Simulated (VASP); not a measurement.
Output of a VASP run:

**OSZICAR**
```
       N       E                     dE             d eps       ncg     rms          rms(c)
DAV:   1     0.575903981142E+02    0.57590E+02   -0.51610E+03   480   0.903E+02
DAV:   2    -0.550996466130E+01   -0.63100E+02   -0.58671E+02   655   0.262E+02
DAV:   3    -0.107924975065E+02   -0.52825E+01   -0.51884E+01   712   0.589E+01
DAV:   4    -0.109121038162E+02   -0.11961E+00   -0.11930E+00   706   0.732E+00
DAV:   5    -0.109153127326E+02   -0.32089E-02   -0.32079E-02   738   0.115E+00    0.123E+01
DAV:   6    -0.105984190868E+02    0.31689E+00   -0.97374E-01   696   0.563E+00    0.875E+00
DAV:   7    -0.106120010937E+02   -0.13582E-01   -0.16391E-01   776   0.265E+00    0.328E+00
DAV:   8    -0.106169671738E+02   -0.49661E-02   -0.20832E-02   658   0.985E-01    0.173E-01
DAV:   9    -0.106173541963E+02   -0.38702E-03   -0.83352E-04   599   0.244E-01    0.126E-01
DAV:  10    -0.106177059201E+02   -0.35172E-03   -0.52390E-04   576   0.163E-01    0.779E-02
DAV:  11    -0.106176919760E+02    0.13944E-04   -0.10487E-04   709   0.616E-02    0.200E-02
DAV:  12    -0.106176928667E+02   -0.89071E-06   -0.35959E-06   638   0.163E-02
   1 F= -.10617693E+02 E0= -.10617693E+02  d E =-.106177E+02
       N       E                     dE             d eps       ncg     rms          rms(c)
DAV:   1    -0.108176831870E+02   -0.19999E+00   -0.36646E+00   605   0.185E+01    0.363E+00
DAV:   2    -0.106742210116E+02    0.14346E+00   -0.24806E-01   639   0.310E+00    0.138E+00
DAV:   3    -0.106399692846E+02    0.34252E-01   -0.70539E-02   673   0.220E+00    0.812E-01
DAV:   4    -0.106369141117E+02    0.30552E-02   -0.43840E-03   711   0.831E-01    0.539E-01
DAV:   5    -0.106362483688E+02    0.66574E-03   -0.25431E-03   694   0.573E-01    0.152E-01
DAV:   6    -0.106362280109E+02    0.20358E-04   -0.20165E-04   686   0.965E-02    0.146E-02
DAV:   7    -0.106362288276E+02   -0.81671E-06   -0.41004E-06   671   0.187E-02
   2 F= -.10636229E+02 E0= -.10636229E+02  d E =-.185360E-01
       N       E                     dE             d eps       ncg     rms          rms(c)
DAV:   1    -0.106447822203E+02   -0.85542E-02   -0.14508E-01   640   0.367E+00    0.695E-01
DAV:   2    -0.106391237176E+02    0.56585E-02   -0.98257E-03   639   0.618E-01    0.286E-01
DAV:   3    -0.106377435878E+02    0.13801E-02   -0.28582E-03   676   0.444E-01    0.143E-01
DAV:   4    -0.106376112268E+02    0.13236E-03   -0.18963E-04   719   0.171E-01    0.968E-02
DAV:   5    -0.106375833059E+02    0.27921E-04   -0.89443E-05   694   0.105E-01    0.311E-02
DAV:   6    -0.106375800141E+02    0.32918E-05   -0.84435E-06   682   0.194E-02    0.228E-03
DAV:   7    -0.106375798042E+02    0.20993E-06   -0.11235E-07   298   0.380E-03
   3 F= -.10637580E+02 E0= -.10637580E+02  d E =-.198869E-01
```

File OUTCAR:
```
------------------------ aborting loop because EDIFF is reached ----------------------------------------
  FORCE on cell =-STRESS in cart. coord.  units (eV):
  Direction    XX          YY          ZZ          XY          YZ          ZX
  --------------------------------------------------------------------------------------
  Total        0.0039448      0.0039448      0.0039448      0.0000000      0.0000000     -0.0000000
  in kB        0.1246195      0.1246195      0.1246195      0.0000000      0.0000000     -0.0000000
  external PRESSURE =       0.1246195 kB  Pullay stress =       0.0000000 kB
  volume of cell :       50.72
      direct lattice vectors                 reciprocal lattice vectors
     0.000000000  2.937927556  2.937927556    -0.170187995  0.170187995  0.170187995
     2.937927556  0.000000000  2.937927556     0.170187995 -0.170187995  0.170187995
     2.937927556  2.937927556 -0.000000000     0.170187995  0.170187995 -0.170187995
  FREE ENERGIE OF THE ION-ELECTRON SYSTEM (eV)
  ---------------------------------------------------
  free  energy   TOTEN  =       -10.6375798042 eV

  energy  without entropy=      -10.6375798042  energy(sigma->0) =      -10.63757980

 reached required accuracy - stopping structural energy minimisation
```
(Selected blocks of OUTCAR.)

**POSCAR**
```
EuS
1
    0.0000000000     2.9850000000     2.9850000000
    2.9850000000     0.0000000000     2.9850000000
    2.9850000000     2.9850000000     0.0000000000
Eu S
1 1
Direct
  0.0000000000   0.0000000000   0.0000000000
  0.5000000000   0.5000000000   0.5000000000
```

Task: Reconstruct the remaining input files.

Result: Several could match; the one computed here: the input of the run itself, PBE GGA, plane waves, VASP's PBE PAW potentials (set 64).

### INCAR
```
ALGO = Normal
EDIFF = 1E-6
EDIFFG = -0.01
ENCUT = 400
GGA = PE
IBRION = 2
ISIF = 3
ISMEAR = 0
LASPH = .TRUE.
LCHARG = .FALSE.
LMAXMIX = 6
LREAL = .FALSE.
LWAVE = .FALSE.
NELM = 100
NSW = 60
PREC = Accurate
SIGMA = 0.05
SYSTEM = EuS
```

KPOINTS:
```
Automatic mesh
0
Gamma
7 7 7
0 0 0
```

POTCAR, in this order: Eu_2 S (PBE.64 set). Program: vasp_std.

The 4f electrons are frozen in the core of the lanthanide potential, so 4f levels, which can set the real gap, and their magnetism are missing. Energy and stress use the plane-wave basis of the starting cell.

The compound is EuS in the rock salt structure. This run relaxes it. Symmetry was kept, so distortions that lower it aren't found.
